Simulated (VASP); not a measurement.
```yaml
crystal:
  lattice:
    - [1.79975, -3.07094, 0.00000]
    - [1.79975, 3.07094, 0.00000]
    - [0.00000, 0.00000, 5.13819]
  atoms:
    - { symbol: Pt, position: [0.00000, 0.00000, 0.00000] }
    - { symbol: S, position: [0.33333, 0.66667, 0.23000] }
    - { symbol: S, position: [0.68063, 0.34730, 0.77000] }
```

The base run (VASP): PBE GGA, plane waves, VASP's PBE PAW potentials (set 64). Run with 400 eV cut-off, 7×7×4 Γ-centred mesh, Gaussian smearing of 0.050 eV, potentials Pt S.

One setting is varied; ΔE counts from the base run. The base run took about 20 core-seconds. The timings are rough (shared machines, no repeats); factors under 2 mean little.

```csv
setting,cost over the base run,electronic steps,ΔE (meV/atom)
"AMIX = 1.0, BMIX = 3.0, IMIX = 4",within a factor of 2,13,0.0
base run,reference,14,0.0
"AMIX = 0.2, BMIX = 0.0001, IMIX = 4",within a factor of 2,14,0.0
"AMIX = 0.1, BMIX = 3.0, IMIX = 4",within a factor of 2,16,0.0
"AMIX = 0.1, BMIX = 0.0001, IMIX = 1",about 3 times,46,0.0
"AMIX = 0.05, BMIX = 3.0, IMIX = 1",about 6 times,87,0.1
```

Left out are runs that failed, have no time on record or changed the cell.

The compound is PtS2 in the 1T layered structure. The cell was not relaxed at this level, it is distorted from the ideal structure.
